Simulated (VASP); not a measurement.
Computed with r2SCAN meta-GGA with spin-orbit coupling, VASP's PBE PAW potentials (set 64) (plane waves; VASP).

A VASP calculation is set up with these files.

### KPOINTS_OPT
```
k-points along high-symmetry lines
5
Line-mode
Reciprocal
  0.000000   0.000000   0.000000 ! GAMMA
  0.500000   0.000000   0.000000 ! M

  0.500000   0.000000   0.000000 ! M
  0.333333   0.333333   0.000000 ! K

  0.333333   0.333333   0.000000 ! K
  0.000000   0.000000   0.000000 ! GAMMA

  0.000000   0.000000   0.000000 ! GAMMA
  0.000000   0.000000   0.500000 ! A

  0.000000   0.000000   0.500000 ! A
  0.500000   0.000000   0.500000 ! L

  0.500000   0.000000   0.500000 ! L
  0.333333   0.333333   0.500000 ! H

  0.333333   0.333333   0.500000 ! H
  0.000000   0.000000   0.500000 ! A

  0.500000   0.000000   0.500000 ! L
  0.500000   0.000000   0.000000 ! M

  0.333333   0.333333   0.500000 ! H
  0.333333   0.333333   0.000000 ! K
```

POSCAR:
```
Ag
4.7801190
  0.6043340281   0.0000000000   0.0000000000
 -0.3021670141   0.5233686132   0.0000000000
  0.0000000000   0.0000000000   0.9999999708
Ag
2
Cart
 -0.0000003022   0.3489125832   0.2499999927
  0.3021673162   0.1744560299   0.7499999781
```

File KPOINTS:
```
Automatic mesh
0
Gamma
13 13 7
0 0 0
```

**INCAR**
```
# general
SYSTEM      =  Ag
PREC        =  Accurate
ENCUT       =  400
LREAL       =  .False.
LASPH       =  .True.

# electronic loop
EDIFF       =  1E-6
NELM        =  100
ALGO        =  Normal
LMAXMIX     =  4
LMIXTAU     =  .True.

# smearing
ISMEAR      =  0
SIGMA       =  0.05

# functional
METAGGA     =  R2SCAN
GGA_COMPAT  =  .False.

# spin
MAGMOM      =  0 0 0 0 0 0
LSORBIT     =  .True.

# output
LWAVE       =  .False.
LCHARG      =  .False.
```

POTCAR, in this order: Ag (PBE.64 set). Program: vasp_ncl.

Predict the energy per atom (σ→0), band gap (over mesh and band path).

```
Quantity                                                              Result
----------------------------------  ----------------------------------------
energy per atom (σ→0)                                        -21.382 eV/atom
band gap (over mesh and band path)  none (metal, semimetal or under 0.01 eV)
```

File OSZICAR:
```
...
DAV:  13    -0.427642955668E+02    0.11482E-02   -0.15465E-03  5418   0.478E-01    0.342E-02
DAV:  14    -0.427648679667E+02   -0.57240E-03   -0.14140E-04  5196   0.120E-01    0.100E-02
DAV:  15    -0.427649636347E+02   -0.95668E-04   -0.10162E-04  5490   0.960E-02    0.113E-02
DAV:  16    -0.427649592160E+02    0.44187E-05   -0.21543E-06  5222   0.121E-02    0.105E-02
DAV:  17    -0.427649663550E+02   -0.71390E-05   -0.98289E-06  5334   0.311E-02    0.234E-03
DAV:  18    -0.427649656069E+02    0.74814E-06   -0.97309E-07  3150   0.105E-02
   1 F= -.42764966E+02 E0= -.42764411E+02  d E =-.110853E-02  mag=     0.0000     0.0000     0.0000
       N       E                     dE             ncg
```

The structure comes from a computed database's Ag entry (P6_3/mmc); how it stands against other phases isn't given here. It was relaxed first.
